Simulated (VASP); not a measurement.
# LaN: single point with PBE+D3(BJ)

LaN, a slab with vacuum:

```
CELL_PARAMETERS angstrom
3.51998 0.00000 0.00000
0.00000 3.51998 0.00000
0.00000 0.00000 28.00000
ATOMIC_POSITIONS crystal
La 0.00000 0.00000 0.49999
N 0.50000 0.50000 0.50001
```

The cell was built by a generator and needn't be a form met in nature.

- Program: VASP 6.6.1
- Task: single point
- Functional: PBE
- Dispersion: D3(BJ)
- Potentials or basis: VASP PAW PBE potentials, release 64 (La, N)
- Cutoff: 520 eV
- k mesh: 12 × 12 × 1
- Occupations: gaussian, width 0.1 eV
- Spin: no spin polarisation
- Dipole correction: yes
- Further INCAR settings: ALGO = Normal; EDIFF = 1e-06; NBANDS = 15

The band gap on the k mesh is none (metal or under the smearing width) and the dispersion energy per atom is -0.111 eV.

Levels at points of the mesh, in eV from the Fermi level:
```csv
k point,band 5,band 6,band 7,band 8,band 9,band 10,band 11,band 12
"(0.00, 0.00, 0.00)",-12.30,-1.52,-0.62,-0.62,-0.09,0.30,1.44,2.14
"(0.50, 0.00, 0.00)",-10.16,-3.16,-2.62,-2.45,1.84,2.59,2.76,2.99
"(0.50, 0.50, 0.00)",-12.58,-1.21,0.08,0.08,1.31,1.31,3.05,3.05
```

It took 7.5 min on 1 thread of Intel(R) Xeon(R) Platinum 8488C (Sapphire Rapids) (shared host), peak memory 0.54 GiB.

Spin-orbit coupling is left out, which matters for the levels of La.
